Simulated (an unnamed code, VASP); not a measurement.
# BP (honeycomb BP bilayer, AB): VASP beside the unnamed code, part 2 of 2

One calculation is typed for both programs; each brings its own data sets. How far apart do they land? Of the first pair: The structure shown is the start of the unnamed-code relaxation below; VASP solves that cell, so the two are compared at the walk's first step.

VASP 6.6.1 and the unnamed code.

So far: The starting structure; the unnamed code: relaxation, PBE with D3(BJ); VASP: single point, PBE with D3(BJ), start cell, pair 1.

## Step 3: VASP: single point, PBE with D3(BJ), start cell, pair 1 (continued)

Level of this step: PBE with D3(BJ); plane waves and PAW (P, B) (VASP).

Numbers of over 12 decimals in the logs are rounded to 6 here.

From OUTCAR (step 3):

```text
ion  position               nearest neighbor table
   1  0.667  0.333  0.457-   3 1.85   3 1.85   3 1.85
   2  1.000  1.000  0.543-   4 1.85   4 1.85   4 1.85
   3  0.333  0.667  0.457-   1 1.85   1 1.85   1 1.85
   4  0.667  0.333  0.543-   2 1.85   2 1.85   2 1.85

  LATTYP: Found a hexagonal cell.
 ALAT       =     3.2100000000
 C/A-ratio  =    11.6510903427

 Subroutine GETGRP returns: Found  6 space group operations
 (whereof  6 operations were pure point group operations)

The static configuration has the point symmetry C_3v.

 Found     19 irreducible k-points:

   k-points           NKPTS =     19   k-points in BZ     NKDIM =     19   number of bands    NBANDS=     14

   dimension x,y,z NGX =    24 NGY =   24 NGZ =  250
   dimension x,y,z NGXF=    48 NGYF=   48 NGZF=  500

   ENCUT  =  420.0 eV  30.87 Ry    5.56 a.u.   5.36  5.36 62.50*2*pi/ulx,y,z

   NELECT =      16.0000    total number of electrons

 k-points in reciprocal lattice and weights: Automatic mesh
   0.00000000  0.00000000  0.00000000       0.007
   0.08333333  0.00000000  0.00000000       0.042
   0.16666667  0.00000000  0.00000000       0.042
   0.25000000  0.00000000  0.00000000       0.042
   0.33333333  0.00000000  0.00000000       0.042
   0.41666667  0.00000000  0.00000000       0.042
   0.50000000  0.00000000  0.00000000       0.021
   0.08333333  0.08333333  0.00000000       0.042
   0.16666667  0.08333333  0.00000000       0.083
[...]
0.33333333  0.25000000  0.00000000       0.083
   0.33333333  0.33333333  0.00000000       0.014

 dipolmoment           0.000000      0.000000      0.011518 electrons x Angstroem

 average (electrostatic) potential at core
       1 -92.0194       2 -91.6923       3 -35.9866       4 -35.8755

 E-fermi :  -3.1192

 k-point     1 :       0.0000    0.0000    0.0000
  band No.  band energies     occupation
    ...
      4      -6.5127      2.00000
      5      -5.2479      2.00000
      6      -5.2479      2.00000
      7      -5.0251      2.00000
      8      -5.0251      2.00000
      9       0.5116      0.00000
     10       1.0327      0.00000
     11       1.0327      0.00000
     12       1.1849      0.00000
     13       1.3054      0.00000
    ...

 k-point     2 :       0.0833    0.0000    0.0000
  band No.  band energies     occupation
    ...
      4      -6.4049      2.00000
      5      -5.8004      2.00000
      6      -5.5500      2.00000
      7      -5.4618      2.00000
      8      -5.2210      2.00000
      9       0.6080      0.00000
     10       0.7893      0.00000
     11       1.1188      0.00000
     12       1.3499      0.00000
     13       1.4611      0.00000
    ...

 k-point     3 :       0.1667    0.0000    0.0000
  band No.  band energies     occupation
    ...
      4      -7.0965      2.00000
      5      -6.7927      2.00000
      6      -6.0759      2.00000
      7      -5.9490      2.00000
      8      -5.6806      2.00000
      9       0.2580      0.00000
     10       0.6747      0.00000
     11       1.0970      0.00000
     12       1.7269      0.00000
     13       2.2195      0.00000
    ...

 Edisp (eV)   -0.77015

  Total      -0.63535    -0.63535     0.79522     0.00000     0.00000     0.00000
  in kB      -3.05006    -3.05006     3.81757     0.00000     0.00000     0.00000
  external pressure =       -0.76 kB  Pullay stress =        0.00 kB

  energy-cutoff  :      420.00
  volume of cell :      333.74
      direct lattice vectors                 reciprocal lattice vectors
     3.210000000  0.000000000  0.000000000     0.311526480  0.179859868  0.000000000
    -1.605000000  2.779942000  0.000000000     0.000000000  0.359719735  0.000000000
     0.000000000  0.000000000 37.400000000     0.000000000  0.000000000  0.026737968

 POSITION                                       TOTAL-FORCE (eV/Angst)
 -----------------------------------------------------------------------------------
      1.60500      0.92665     17.10000         0.000000      0.000000     -0.051648
      1.60500      2.77994     20.30000        -0.000000      0.000000      0.249163
      0.00000      1.85329     17.10000        -0.000000     -0.000000     -0.199315
      1.60500      0.92665     20.30000         0.000000      0.000000      0.001799
 -----------------------------------------------------------------------------------
    total drift:                               -0.000000      0.000151      0.000001

  FREE ENERGIE OF THE ION-ELECTRON SYSTEM (eV)
  ---------------------------------------------------
  free  energy   TOTEN  =       -24.9882280219 eV

  energy  without entropy=      -24.9881988148  energy(sigma->0) =      -24.98821342

 vacuum level on the upper side and lower side of the slab         1.851         1.617

 total charge
# of ion       s       p       d       tot
------------------------------------------
    1        0.995   1.611   0.000   2.606
    2        0.990   1.631   0.000   2.621
    3        0.699   1.255   0.000   1.953
    4        0.702   1.243   0.000   1.945
--------------------------------------------------
tot          3.385   5.741   0.000   9.126

[... 3 further parts left out ...]
```

The gap is read on the k-mesh alone, so it is an upper bound where the band edges lie off the mesh.

## Step 4: Side by side

Known differences besides the potentials themselves: the unnamed code cuts the interaction across the vacuum, VASP repeats the sheet with a dipole correction (LDIPOL). Total energies have different zeros and are not compared.

Forces (eV/Å; atoms numbered as in POSCAR):

```
atom       unnamed x, y, z          VASP x, y, z
  P1  0.000, 0.000, -0.051  0.000, 0.000, -0.052
  P2   0.000, 0.000, 0.249   0.000, 0.000, 0.249
  B3  0.000, 0.000, -0.200  0.000, 0.000, -0.199
  B4   0.000, 0.000, 0.003   0.000, 0.000, 0.002
```

The forces differ by 0.4 meV/Å r.m.s., which is 0.4 % of the r.m.s. force of 0.093 eV/Å (both taken over all components). Where the cell holds vacuum, a pressure given here is an average over it and none of the material.

## Step 5: unnamed code: relaxation, PBE with D3(BJ)

This run makes the geometry at which the two programs are then compared.

The structure compared here is the end of the unnamed-code relaxation.

This is the run of step 2 again, met here at its other cell.

## Step 6: VASP: single point, PBE with D3(BJ), relaxed cell, pair 2

The same cell, functional, mesh and smearing now go to VASP, with its own data sets.

File INCAR:

```
SYSTEM = BP
PREC = Accurate
ENCUT = 420
EDIFF = 1E-06
NELM = 120
ISMEAR = -1
SIGMA = 0.05
LREAL = .FALSE.
ALGO = Normal
GGA = PE
IVDW = 12
NBANDS = 14
LORBIT = 11
LWAVE = .FALSE.
LCHARG = .FALSE.
ISIF = 2
LDIPOL = .TRUE.
IDIPOL = 3
DIPOL = 0.5 0.5 0.5
LVHAR = .TRUE.
LASPH = .TRUE.
GGA_COMPAT = .FALSE.
EFERMI = MIDGAP
NELMDL = -8
```

File POSCAR:

```
BP
1.0
    3.2024038013      0.0000000000      0.0000000000
   -1.6012019006      2.7733630451      0.0000000000
    0.0000000000      0.0000000000     37.3999999994
P B
2 2
Direct
    0.6666666667      0.3333333333      0.4528939023
    0.0000000000      1.0000000000      0.5475699842
    0.3333333334      0.6666666666      0.4523458415
    0.6666666667      0.3333333333      0.5471902719
```

File KPOINTS:

```
Automatic mesh
0
Gamma
12 12 1
0 0 0
```

The projector-augmented-wave data sets are P and B (PBE family, release 64).

Started as:

```sh
$ mpirun -np 1 vasp_std
```

The program printed:

```text
[... set-up lines as in an earlier step ...]
 entering main loop
       N       E                     dE             d eps       ncg     rms          rms(c)
DAV:   1     0.107784717006E+03    0.10778E+03   -0.43210E+03   540   0.648E+02
DAV:   2    -0.125106660083E+02   -0.12030E+03   -0.10865E+03   924   0.137E+02
DAV:   3    -0.256554431838E+02   -0.13145E+02   -0.13000E+02   682   0.590E+01
DAV:   4    -0.259851912941E+02   -0.32975E+00   -0.32815E+00   726   0.113E+01
[...]
DAV:  25    -0.243059687709E+02   -0.16471E-05   -0.23501E-08   548   0.655E-04    0.162E-04
DAV:  26    -0.243059705120E+02   -0.17411E-05   -0.24896E-08   440   0.536E-04    0.995E-05
DAV:  27    -0.243059708929E+02   -0.38091E-06   -0.44741E-09   506   0.230E-04
   1 F= -.25027769E+02 E0= -.25027762E+02  d E =-.139349E-04
```

Hardware: 1 MPI rank of AMD EPYC 9R45 (Zen 5), shared host.

OUTCAR, selected parts (step 6):

```text
 Edisp (eV)   -0.72180

  Total      -0.09872    -0.09872    -0.00871    -0.00000     0.00000    -0.00000
  in kB      -0.47619    -0.47619    -0.04203    -0.00000     0.00000    -0.00000
  external pressure =       -0.33 kB  Pullay stress =        0.00 kB

 POSITION                                       TOTAL-FORCE (eV/Angst)
 -----------------------------------------------------------------------------------
      1.60120      0.92445     16.93823        -0.000000      0.000000     -0.000520
      0.00000      0.00000     20.47912        -0.000000      0.000000     -0.000004
      0.00000      1.84891     16.91773         0.000000      0.000000      0.000550
      1.60120      0.92445     20.46492         0.000000      0.000000     -0.000026
 -----------------------------------------------------------------------------------
    total drift:                               -0.000000      0.000000      0.000150

  FREE ENERGIE OF THE ION-ELECTRON SYSTEM (eV)
  ---------------------------------------------------
  free  energy   TOTEN  =       -25.0277692068 eV

  energy  without entropy=      -25.0277552719  energy(sigma->0) =      -25.02776224

[... 1 part as in an earlier step ...]

[... 2 further parts left out ...]
[key lines of the parts left out:]
E-fermi :  -3.0295
```

## Step 7: Comparison

The two programs side by side:

```
              quantity  unnamed  VASP  difference
gap on the k mesh (eV)   0.742  0.752      -0.010
```

A gap on the mesh is an upper bound, since the band edges may lie between its points. Where the cell holds vacuum, a pressure given here is an average over it and none of the material.

## Step 8: Outcome

```json
{
 "r.m.s. force difference (single point, PBE with D3(BJ), start cell, pair 1)": "0.38 meV/Å",
 "difference in gap on the k mesh (single point, PBE with D3(BJ), relaxed cell, pair 2)": "-0.010 eV"
}
```

In words: The difference in gap on the k mesh is -0.010 eV (single point, PBE with D3(BJ), relaxed cell, pair 2), within the 0.08 eV picked in this series as the mark of a large difference. Such differences can come from data sets, numerical settings and the points named under the comparisons, not from the functional's error against experiment.

[Lines on the potential files, build, host, timing and source positions are cut from VASP's logs without a mark.]

[Logs are printed without paths, hosts, clocks, repeated set-up lines and the standing remarks that a program may print on its own settings, such as how far it seeks lower states.]

[Hosts, paths, dates, database ids (printed as entryN), source tags and the programs' standing remarks are cut or masked in the printed files.]

[VASP runs that did not converge can be left out without a line of their own.]
